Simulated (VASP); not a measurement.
Computed with PBE GGA, VASP's PBE PAW potentials (set 64) (plane waves; VASP).

VASP input:

POSCAR:
```
ZrSe2
1
    1.8850000000    -3.2649160000     0.0000000000
    1.8850000000     3.2649160000     0.0000000000
    0.0000000000     0.0000000000     6.1400000000
Zr Se
1 2
Direct
  0.0000000000   0.0000000000   0.0000000000
  0.3333330000   0.6666670000   0.2550000000
  0.6666670000   0.3333330000   0.7450000000
```

### INCAR
```
# general
SYSTEM =ZrSe2
PREC   =Accurate
ENCUT  =400
LREAL  =F
LASPH  =T

# electronic loop
EDIFF  =1E-6
NELM   =100
ALGO   =Normal
LMAXMIX=4

# smearing
ISMEAR =0
SIGMA  =0.05

# functional
GGA    =PE

# ions
ISIF   =2

# output
LWAVE  =F
LCHARG =F
```

**KPOINTS**
```
Regular mesh
0
gamma
 6 6 4
0 0 0
```

POTCAR, in this order: Zr_sv Se (PBE.64 set). Program: vasp_std.

Task: Estimate the energy per atom (σ→0), pressure, band gap (on the k-mesh).

Result: 
```json
{
  "energy per atom (σ→0)": "-6.513 eV/atom",
  "band gap (on the k-mesh)": "0.24 eV",
  "pressure": "2.62 GPa"
}
```

File OSZICAR:
```
...
DAV:   7    -0.195373585836E+02    0.59618E-01   -0.47343E-01   984   0.414E+00    0.261E+00
DAV:   8    -0.195373125633E+02    0.46020E-04   -0.91851E-02  1072   0.189E+00    0.535E-01
DAV:   9    -0.195385879163E+02   -0.12754E-02   -0.95815E-03   968   0.756E-01    0.215E-01
DAV:  10    -0.195388327090E+02   -0.24479E-03   -0.89909E-04  1184   0.244E-01    0.742E-02
DAV:  11    -0.195388183428E+02    0.14366E-04   -0.38179E-05  1056   0.443E-02    0.245E-02
DAV:  12    -0.195388307440E+02   -0.12401E-04   -0.30281E-05   904   0.370E-02    0.744E-03
DAV:  13    -0.195388316255E+02   -0.88157E-06   -0.95689E-07   784   0.632E-03
   1 F= -.19538832E+02 E0= -.19538831E+02  d E =-.169023E-05
```

The compound is ZrSe2 in the 1T layered structure. The cell was not relaxed at this level.
